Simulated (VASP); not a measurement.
# KNaF2 (alpha-NaFeO2 type (invented)) (R-3m) in VASP: a series of runs

KNaF2 (alpha-NaFeO2 type (invented)) is run at these levels: PBEsol; tasks: single point.

Program: VASP 6.6.1. These are calculated values, not measurements. Logs are shortened: lines on timing, memory, paths and dates and some standing lists are left out, and cuts for length are marked.

## (1) The cell of the first run

The structure is trigonal, space group R-3m (No. 166). Conventional cell: a = 3.421 Å, b = 3.421 Å, c = 17.109 Å, α = 90.00°, β = 90.00°, γ = 120.00°. Na (site symmetry -3m) has 6 F at 2.33 Å within 3.1 Å. Within 3.4 Å of K (site symmetry -3m) lie 6 F at 2.55 Å. Within 3.1 Å of F (site symmetry 3m) lie 3 Na at 2.33 Å and 3 K at 2.55 Å.

## (2) Single point, PBEsol

File INCAR:

```
PREC     = Accurate       # precision mode
ENCUT    = 520            # plane-wave cutoff, eV
EDIFF    = 1E-6           # SCF threshold, eV
ISMEAR   = 0              # smearing method
SIGMA    = 0.01           # smearing width, eV
LREAL    = False          # projectors in reciprocal space
LASPH    = True           # aspherical terms in the spheres
NELM     = 80             # most SCF steps
ALGO     = Normal         # electronic algorithm
ISIF     = 2              # what is computed and relaxed
LWAVE    = False          # write WAVECAR
LCHARG   = True           # write CHGCAR
GGA      = PS             # functional
LELF     = True           # ELF
LVHAR    = True         
NBANDS   = 23             # bands
```

File KPOINTS:

```
Automatic mesh
0
Gamma
  9 9 9
```

File POSCAR:

```
KNaF2
1.0
    1.7107455701      0.9876994154      5.7030021500
   -1.7107455701      0.9876994154      5.7030021500
    0.0000000000     -1.9753988308      5.7030021500
Na K F
1 1 2
Direct
    1.0000000000      0.0000000000      0.0000000000
    0.5000000000      0.5000000000      0.5000000000
    0.2607296732      0.2607296732      0.2607296732
    0.7392703268      0.7392703268      0.7392703268
```

Potentials or basis: VASP PAW PBE potentials, release 64 (Na_pv, K_sv, F).

Command:

```console
> cat potpaw_PBE.64/Na_pv/POTCAR potpaw_PBE.64/K_sv/POTCAR potpaw_PBE.64/F/POTCAR > POTCAR
> mpirun -np 1 vasp_std > vasp.out
```

OUTCAR:

```text
PREC = Accurate
   ENCUT = 520
   EDIFF = 1E-6
   ISMEAR = 0
   LREAL = False
   LASPH = True
   NELM = 80
   ISIF = 2
   GGA = PS

 ion  position               nearest neighbor table
   1  0.000  0.000  0.000-   4 2.33   3 2.33   4 2.33   4 2.33   3 2.33   3 2.33
   2  0.500  0.500  0.500-   3 2.55   4 2.55   3 2.55   3 2.55   4 2.55   4 2.55
   3  0.261  0.261  0.261-   1 2.33   1 2.33   1 2.33   2 2.55   2 2.55   2 2.55
   4  0.739  0.739  0.739-   1 2.33   1 2.33   1 2.33   2 2.55   2 2.55   2 2.55

  LATTYP: Found a trigonal (rhomboedric) cell.
 ALAT       =     6.0354315557
 COS(alpha) =     0.8393117262

  Lattice vectors:

 A1 = (   1.7107455701,   0.9876994154,   5.7030021500)
 A2 = (  -1.7107455701,   0.9876994154,   5.7030021500)
 A3 = (   0.0000000000,  -1.9753988308,   5.7030021500)

Analysis of symmetry for initial positions (statically):
=====================================================================
 Subroutine PRICEL returns:
 Original cell was already a primitive cell.

 Routine SETGRP: Setting up the symmetry group for a
 trigonal (rhombohedral) supercell.

 Subroutine GETGRP returns: Found 12 space group operations
 (whereof 12 operations were pure point group operations)
 out of a pool of 12 trial point group operations.

The static configuration has the point symmetry D_3d.

Analysis of symmetry for dynamics (positions and initial velocities):
=====================================================================
 Subroutine PRICEL returns:
 Original cell was already a primitive cell.

 Routine SETGRP: Setting up the symmetry group for a
 trigonal (rhombohedral) supercell.

 Subroutine GETGRP returns: Found 12 space group operations
 (whereof 12 operations were pure point group operations)
 out of a pool of 12 trial point group operations.

The dynamic configuration has the point symmetry D_3d.

 Subroutine INISYM returns: Found 12 space group operations
 (whereof 12 operations are pure point group operations),
 and found     1 'primitive' translations

----------------------------------------------------------------------------------------

                                     Primitive cell

  volume of cell :      57.8183

  direct lattice vectors                    reciprocal lattice vectors
     1.710745570  0.987699415  5.703002150     0.292270229  0.168742296  0.058448748
[... 84 lines left out ...]
   ISPIN  =      1    spin polarized calculation?
   LNONCOLLINEAR =      F non collinear calculations
   LSORBIT =      F    spin-orbit coupling
   LASPH  =      T    aspherical Exc in radial PAW
   ENCUT  =  520.0 eV  38.22 Ry    6.18 a.u.  11.22 11.22 11.22*2*pi/ulx,y,z
   NELM   =     80;   NELMIN=  2; NELMDL= -5     # of ELM steps
   EDIFF  = 0.1E-05   stopping-criterion for ELM
   LREAL  =      F    real-space projection
   EDIFFG = 0.1E-04   stopping-criterion for IOM
   NSW    =      0    number of steps for IOM
   IBRION =     -1    ionic relax: 0-MD 1-quasi-New 2-CG
   NFREE  =      0    steps in history (QN), initial steepest desc. (CG)
   ISIF   =      2    stress and relaxation
   ISYM   =      2    0-nonsym 1-usesym 2-fastsym
   POTIM  = 0.5000    time-step for ionic-motion
   TEBEG  =    0.0;   TEEND  =   0.0 temperature during run
   PSTRESS=    0.0 pullay stress
   NELECT =      30.0000    total number of electrons
   NUPDOWN=      -1.0000    fix difference up-down
   EMIN   =  10.00;   EMAX   =-10.00  energy-range for DOS
   EFERMI =   0.00;   METHOD = LEGACY
   ISMEAR =     0;   SIGMA  =   0.01  broadening in eV -4-tet -1-fermi 0-gaus
   EFERMI_NEDOS =   21; number of points for ismear=-14 and -15
   IALGO  =     38    algorithm
   IMIX   =      4    mixing-type and parameters
     AMIX     =   0.40;   BMIX     =  1.00
     AMIX_MAG =   1.60;   BMIX_MAG =  1.00
  volume/ion in A,a.u.               =      14.45        97.54
  Fermi-wavevector in a.u.,A,eV,Ry     =   1.315508  2.485950 23.545725  1.730562
  Thomas-Fermi vector in A             =   2.445686
   LORBIT       =      0    0 simple, 1 ext, 2 COOP (PROOUT), +10 PAW based schemes
   GGA     = PS    functional components
   LHFCALC =     F    Hartree Fock is set to
   AEXX    =    0.0000 exact exchange contribution
   IVDW    =     0    specifies the selected vdW correction
   LEPSILON=     F    determine dielectric tensor
   LRPA    =     F    only Hartree local field effects (RPA)
 non-spin polarized calculation
 Gauss-broadening in eV      SIGMA  =   0.01
  energy-cutoff  :      520.00
  volume of cell :       57.82
 maximum number of plane-waves:      1576
 NGX is ok and might be reduce to    48
   NGX = 23   NGY = 23   NGZ = 23

 number of electron      30.0000001 magnetization

 Free energy of the ion-electron system (eV)
  ---------------------------------------------------
  ext. energy  EPLUGINS =         0.00000000
  ---------------------------------------------------
  free energy    TOTEN  =       -17.11982233 eV

  energy without entropy =      -17.11982233  energy(sigma->0) =      -17.11982233

 E-fermi :  -2.0946     XC(G=0):  -9.3502

 val. band max:       -2.2229979313   @ k =   0.0000   0.0000   0.0000
 cond. band min:       4.1507012043   @ k =   0.0000   0.0000   0.0000
 fundamental gap:      6.3736991355
 Fermi energy:        -2.0945647881

 k-point     1 :       0.0000    0.0000    0.0000
  band No.  band energies     occupation
      1     -28.1194      2.00000
      2     -21.6019      2.00000
      3     -21.1031      2.00000
      4     -21.0047      2.00000
      5     -21.0047      2.00000
      6     -20.5652      2.00000
[... 613 lines left out ...]
     22      12.7364      0.00000
     23      12.8814      0.00000

 [... further k-points ...]
[... 5 lines left out ...]
  --------------------------------------------------------------------------------------
  -------------------------------------------------------------------------------------
  Total        1.0280252      1.0280252      1.0445601      0.0000000     -0.0000000      0.0000000
  in kB       28.4871722     28.4871722     28.9453628      0.0000000     -0.0000000      0.0000000
  external PRESSURE =      28.6399024 kB  Pullay stress =       0.0000000 kB

 VOLUME and BASIS-vectors are now :
 -----------------------------------------------------------------------------
  energy-cutoff  :      520.00
  volume of cell :       57.82
      direct lattice vectors                 reciprocal lattice vectors
     1.710745570  0.987699415  5.703002150     0.292270229  0.168742296  0.058448748
    -1.710745570  0.987699415  5.703002150    -0.292270229  0.168742296  0.058448748
     0.000000000 -1.975398831  5.703002150     0.000000000 -0.337484591  0.058448748

 POSITION                                       TOTAL-FORCE (eV/Angst)
 -----------------------------------------------------------------------------------
      0.00000      0.00000      0.00000         0.000000     -0.000000      0.000000
      0.00000      0.00000      8.55450        -0.000000      0.000000      0.000000
      0.00000      0.00000      4.46083         0.000000     -0.000000      0.018278
      0.00000      0.00000     12.64818         0.000000     -0.000000     -0.018278
 -----------------------------------------------------------------------------------
    total drift:                                0.000000      0.000000     -0.000000

  FREE ENERGIE OF THE ION-ELECTRON SYSTEM (eV)
  ---------------------------------------------------
  free  energy   TOTEN  =       -17.1198223297 eV

  energy  without entropy=      -17.1198223297  energy(sigma->0) =      -17.11982233
```

OSZICAR:

```text
N       E                     dE             d eps       ncg     rms          rms(c)
DAV:   1     0.296509831679E+03    0.29651E+03   -0.15555E+04  3997   0.143E+03
DAV:   2     0.402758676375E+01   -0.29248E+03   -0.27358E+03  4304   0.424E+02
DAV:   3    -0.177437772304E+02   -0.21771E+02   -0.21609E+02  5020   0.111E+02
DAV:   4    -0.189834892713E+02   -0.12397E+01   -0.12374E+01  6346   0.187E+01
DAV:   5    -0.189907551874E+02   -0.72659E-02   -0.72650E-02  4968   0.142E+00    0.800E+00
DAV:   6    -0.171640471136E+02    0.18267E+01   -0.64276E+00  5136   0.189E+01    0.565E+00
DAV:   7    -0.171305470668E+02    0.33500E-01   -0.20656E-01  4478   0.323E+00    0.323E+00
DAV:   8    -0.171164887735E+02    0.14058E-01   -0.73168E-02  6329   0.348E+00    0.480E-01
DAV:   9    -0.171189919449E+02   -0.25032E-02   -0.91327E-03  5574   0.112E+00    0.143E-01
DAV:  10    -0.171197042108E+02   -0.71227E-03   -0.23680E-03  4324   0.437E-01    0.879E-02
DAV:  11    -0.171198133929E+02   -0.10918E-03   -0.26532E-04  5139   0.136E-01    0.479E-02
DAV:  12    -0.171198205194E+02   -0.71264E-05   -0.11115E-05  4691   0.248E-02    0.786E-03
DAV:  13    -0.171198223152E+02   -0.17958E-05   -0.26661E-06  4338   0.198E-02    0.296E-03
DAV:  14    -0.171198223297E+02   -0.14532E-07   -0.37931E-07  3783   0.480E-03
   1 F= -.17119822E+02 E0= -.17119822E+02  d E =-.178447E-76
```

stdout:

```text
POSCAR found type information on POSCAR NaK F
 POSCAR found :  3 types and       4 ions
 scaLAPACK will be used
 -----------------------------------------------------------------------------
|                                                                             |
|                                                                             |
|     You enforced a specific xc type in the INCAR file but a different       |
|     I HOPE YOU KNOW WHAT YOU ARE DOING!                                     |
|                                                                             |
 -----------------------------------------------------------------------------

 LDA part: xc-table for (Slater+PW92), standard interpolation
 POSCAR, INCAR and KPOINTS ok, starting setup
 FFT: planning ... GRIDC
 FFT: planning ... GRID_SOFT
 FFT: planning ... GRID
 WAVECAR not read
 entering main loop
```

Run time: 2.3 min. Hardware: 1 thread of Intel Xeon 6975P-C (Granite Rapids), shared host; peak memory 0.37 GiB.

What came out:

```
Free energy            : -17.1198 eV
Pressure               : 2.9 GPa
Largest force          : 0.018 eV/Å
Band gap on the k mesh : 6.37 eV, direct
```

Forces on the atoms (eV/Å):
```
Na   0.000  0.000  0.000
K    0.000  0.000  0.000
F    0.000  0.000  0.018
F    0.000  0.000 -0.018
```

Levels at points of the mesh, in eV from the valence-band top:
```tsv
k point	band 12	band 13	band 14	band 15	band 16	band 17	band 18	band 19
(0.00, 0.00, 0.00)	-0.41	-0.06	-0.06	0.00	6.37	9.38	10.84	11.57
```

Caveat: the PAW data sets were made with another functional, which shifts forces and pressure a little. A k mesh can miss the band edges.

## (3) Single point, PBEsol

This run uses another cell than the first one, of 16.30 Å³/atom, 1.128 times its volume.

File INCAR:

```
SYSTEM = KNaF2
ALGO     = Normal         ! electronic algorithm
EDIFF    = 1E-6           ! SCF threshold, eV
ENCUT    = 520            ! plane-wave cutoff, eV
GGA      = PS             ! functional
ISIF     = 2              ! what is computed and relaxed
ISMEAR   = 0              ! smearing method
LASPH    = .True.         ! aspherical terms in the spheres
LCHARG   = .False.        ! write CHGCAR
LREAL    = .False.        ! projectors in reciprocal space
LWAVE    = .False.        ! write WAVECAR
NBANDS   = 23             ! bands
NELM     = 80             ! most SCF steps
PREC     = Accurate       ! precision mode
SIGMA    = 0.01           ! smearing width, eV
```

File KPOINTS:

```
k-points
0
Gamma
  9 9 9
  0 0 0
```

File POSCAR:

```
KNaF2
1.0
    1.7853024530      1.0307448518      5.9051208740
   -1.7853024530      1.0307448518      5.9051208740
    0.0000000000     -2.0614897036      5.9051208740
Na K F
1 1 2
Direct
    1.0000000000      0.0000000000      0.0000000000
    0.5000000000      0.5000000000      0.5000000000
    0.2593052121      0.2593052121      0.2593052121
    0.7406947879      0.7406947879      0.7406947879
```

Potentials or basis: VASP PAW PBE potentials, release 64 (Na_pv, K_sv, F).

Command:

```console
> cat potpaw_PBE.64/Na_pv/POTCAR potpaw_PBE.64/K_sv/POTCAR potpaw_PBE.64/F/POTCAR > POTCAR
> mpirun -np 1 vasp_std > vasp.out
```

It took 2 min on 1 thread of Intel Xeon 6975P-C (Granite Rapids), shared host; peak memory 0.39 GiB.

The run converged. Its results:

- Free energy: -17.1382 eV
- Pressure: -2.0 GPa
- Largest force: 0.014 eV/Å
- Band gap on the k mesh: 5.80 eV, direct

Forces in eV/Å, atoms in the order of the input:
```
Na   0.000  0.000  0.000
K    0.000  0.000  0.000
F    0.000  0.000  0.014
F    0.000  0.000 -0.014
```

Levels at points of the mesh, in eV from the valence-band top:
```csv
k point,band 12,band 13,band 14,band 15,band 16,band 17,band 18,band 19
"(0.00, 0.00, 0.00)",-0.32,-0.04,-0.04,0.00,5.80,9.10,10.11,11.30
```

Caveat: the PAW data sets were made with another functional, which shifts forces and pressure a little. PBEsol gaps usually lie below the measured ones, often by a third to a half.
